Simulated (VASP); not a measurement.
All values below come from PBEsol GGA, VASP's PBE PAW potentials (set 64) (plane waves; VASP).

A VASP calculation is set up with these files.

**INCAR**
```
GGA  =  PS   ! PBEsol
ALGO  =  Normal   ! blocked Davidson
NELM  =  100   ! most electronic steps
LASPH  =  .TRUE.   ! aspherical one-centre terms
SIGMA  =  0.05   ! width (eV)
PREC  =  Accurate
EDIFF  =  1E-6   ! SCF stop (eV)
NSW  =  40
PSTRESS  =  450
ISMEAR  =  0   ! Gaussian
ENCUT  =  500
LMAXMIX  =  4   ! l cut-off of mixed one-centre charges
EDIFFG  =  -0.02
LREAL  =  .FALSE.
LWAVE  =  .FALSE.
LCHARG  =  .FALSE.
IBRION  =  2
ISIF  =  3
SYSTEM  =  PbTe
```

### KPOINTS
```
K-points
0
Gamma
8 8 8
```

POSCAR:
```
PbTe
1
    0.0000000000     2.8928076236     2.8928076236
    2.8928076236     0.0000000000     2.8928076236
    2.8928076236     2.8928076236     0.0000000000
Te Pb
1 1
Direct
  0.5000000000   0.5000000000   0.5000000000
  0.0000000000   0.0000000000   0.0000000000
```

POTCAR, in this order: Te Pb_d (PBE.64 set). Program: vasp_std.

What VASP printed:

File OSZICAR:
```
       N       E                     dE             d eps       ncg     rms          rms(c)
DAV:   1     0.153868375285E+03    0.15387E+03   -0.94832E+03   812   0.147E+03
DAV:   2     0.349214974254E+01   -0.15038E+03   -0.14740E+03   824   0.358E+02
DAV:   3    -0.680492278660E+01   -0.10297E+02   -0.10206E+02  1082   0.979E+01
DAV:   4    -0.703287864018E+01   -0.22796E+00   -0.22787E+00   974   0.161E+01
DAV:   5    -0.704147036725E+01   -0.85917E-02   -0.85916E-02  1210   0.296E+00    0.868E+00
DAV:   6    -0.698333373629E+01    0.58137E-01   -0.83865E-02  1152   0.383E+00    0.537E+00
DAV:   7    -0.697196588751E+01    0.11368E-01   -0.62276E-02  1106   0.241E+00    0.456E-01
DAV:   8    -0.697035622801E+01    0.16097E-02   -0.10395E-02  1058   0.136E+00    0.266E-01
DAV:   9    -0.697042527885E+01   -0.69051E-04   -0.65673E-04   950   0.224E-01    0.756E-02
DAV:  10    -0.697042182745E+01    0.34514E-05   -0.13231E-05  1070   0.355E-02    0.234E-02
DAV:  11    -0.697042179351E+01    0.33936E-07   -0.32265E-06   916   0.145E-02
   1 F= 0.66280651E+01 E0= 0.66280652E+01  d E =0.662807E+01
       N       E                     dE             d eps       ncg     rms          rms(c)
DAV:   1    -0.259154016630E+02   -0.18945E+02   -0.51940E+02  1058   0.354E+02    0.475E+01
DAV:   2    -0.265102283426E+01    0.23264E+02   -0.69971E+01   926   0.277E+02    0.853E+00
DAV:   3    -0.769572161212E+00    0.18815E+01   -0.66917E+00  1180   0.487E+01    0.677E+00
DAV:   4    -0.657582843132E+00    0.11199E+00   -0.83295E-01  1032   0.117E+01    0.158E+00
DAV:   5    -0.688477876147E+00   -0.30895E-01   -0.47911E-02  1110   0.282E+00    0.140E+00
DAV:   6    -0.707865410298E+00   -0.19388E-01   -0.19292E-02  1236   0.318E+00    0.162E-01
DAV:   7    -0.707883495923E+00   -0.18086E-04   -0.17830E-03  1124   0.738E-01    0.123E-01
DAV:   8    -0.707940835529E+00   -0.57340E-04   -0.18737E-04   950   0.115E-01    0.581E-02
DAV:   9    -0.707937809318E+00    0.30262E-05   -0.38916E-05  1016   0.678E-02    0.245E-02
DAV:  10    -0.707937991846E+00   -0.18253E-06   -0.26178E-06   946   0.128E-02
   2 F= 0.88747015E+01 E0= 0.88760991E+01  d E =0.224664E+01
       N       E                     dE             d eps       ncg     rms          rms(c)
DAV:   1    -0.173851971018E+02   -0.16677E+02   -0.47677E+02  1022   0.626E+02    0.228E+01
DAV:   2    -0.843413398811E+01    0.89511E+01   -0.30907E+01   986   0.103E+02    0.784E+00
DAV:   3    -0.623072551129E+01    0.22034E+01   -0.97944E+00   992   0.579E+01    0.125E+00
DAV:   4    -0.620901329710E+01    0.21712E-01   -0.28347E-01  1112   0.667E+00    0.223E+00
DAV:   5    -0.620031531062E+01    0.86980E-02   -0.13439E-02  1108   0.166E+00    0.168E+00
DAV:   6    -0.619293269162E+01    0.73826E-02   -0.75292E-03  1090   0.945E-01    0.270E-01
DAV:   7    -0.619221197459E+01    0.72072E-03   -0.49065E-03  1040   0.148E+00    0.219E-01
DAV:   8    -0.619220827013E+01    0.37045E-05   -0.14108E-04   872   0.113E-01    0.811E-02
DAV:   9    -0.619217246393E+01    0.35806E-04   -0.14100E-04   980   0.244E-01    0.106E-01
DAV:  10    -0.619217146497E+01    0.99895E-06   -0.87749E-06  1008   0.289E-02
   3 F= 0.64407560E+01 E0= 0.64412568E+01  d E =-.187309E+00
       N       E                     dE             d eps       ncg     rms          rms(c)
DAV:   1    -0.612109031557E+01    0.71082E-01   -0.22316E-01  1028   0.101E+01    0.563E-01
DAV:   2    -0.611479069761E+01    0.62996E-02   -0.13107E-02   986   0.273E+00    0.172E-01
DAV:   3    -0.611371710085E+01    0.10736E-02   -0.39070E-03  1022   0.133E+00    0.266E-02
DAV:   4    -0.611371679420E+01    0.30665E-06   -0.10591E-04   844   0.962E-02    0.365E-02
DAV:   5    -0.611372294866E+01   -0.61545E-05   -0.16851E-05  1098   0.621E-02    0.150E-02
DAV:   6    -0.611372422864E+01   -0.12800E-05   -0.26836E-06   748   0.247E-02    0.433E-03
DAV:   7    -0.611372397180E+01    0.25684E-06   -0.14315E-07   406   0.620E-03
   4 F= 0.64388756E+01 E0= 0.64394842E+01  d E =-.189189E+00
       N       E                     dE             d eps       ncg     rms          rms(c)
DAV:   1    -0.609061673777E+01    0.23107E-01   -0.19900E-02  1028   0.305E+00    0.171E-01
DAV:   2    -0.609005678854E+01    0.55995E-03   -0.11633E-03   986   0.811E-01    0.517E-02
DAV:   3    -0.608996174170E+01    0.95047E-04   -0.34976E-04  1016   0.398E-01    0.822E-03
DAV:   4    -0.608996241717E+01   -0.67547E-06   -0.93455E-06   832   0.288E-02
   5 F= 0.64387671E+01 E0= 0.64394025E+01  d E =-.189298E+00
```

**OUTCAR**
```
------------------------ aborting loop because EDIFF is reached ----------------------------------------
  FORCE on cell =-STRESS in cart. coord.  units (eV):
  Direction    XX          YY          ZZ          XY          YZ          ZX
  --------------------------------------------------------------------------------------
  Total       12.5061597     12.5061597     12.5061597      0.0000000     -0.0000000      0.0000000
  in kB      449.1893496    449.1893496    449.1893496      0.0000000     -0.0000000      0.0000000
  external PRESSURE =      -0.8106504 kB  Pullay stress =     450.0000000 kB
  volume of cell :       44.61
      direct lattice vectors                 reciprocal lattice vectors
    -0.000000000  2.814870172  2.814870172    -0.177628086  0.177628086  0.177628086
     2.814870172  0.000000000  2.814870172     0.177628086 -0.177628086  0.177628086
     2.814870172  2.814870172  0.000000000     0.177628086  0.177628086 -0.177628086
  FREE ENERGIE OF THE ION-ELECTRON SYSTEM (eV)
  ---------------------------------------------------
  free  energy   TOTEN  =        -6.0899624172 eV

  energy  without entropy=       -6.0886917330  energy(sigma->0) =       -6.08932708
  enthalpy is  TOTEN    =         6.4387671200 eV   P V=       12.5287295372

 reached required accuracy - stopping structural energy minimisation
```
(Selected blocks of OUTCAR.)

### CONTCAR
```
PbTe
   1.00000000000000
    -0.0000000000000000    2.8148701717901363    2.8148701717901363
     2.8148701717901363    0.0000000000000000    2.8148701717901363
     2.8148701717901363    2.8148701717901363    0.0000000000000000
  Te              Pb
     1     1
Direct
     0.5000000000000000    0.5000000000000000    0.5000000000000000
     0.0000000000000000    0.0000000000000000    0.0000000000000000
```

Energy and stress use the plane-wave basis of the starting cell.

The compound is PbTe in the rock salt structure. This run relaxes it under an external pressure of 45 GPa. Real PbTe changes to other structures well below this pressure, so the compressed rock salt cell is hypothetical. Symmetry was kept, so distortions that lower it aren't found.
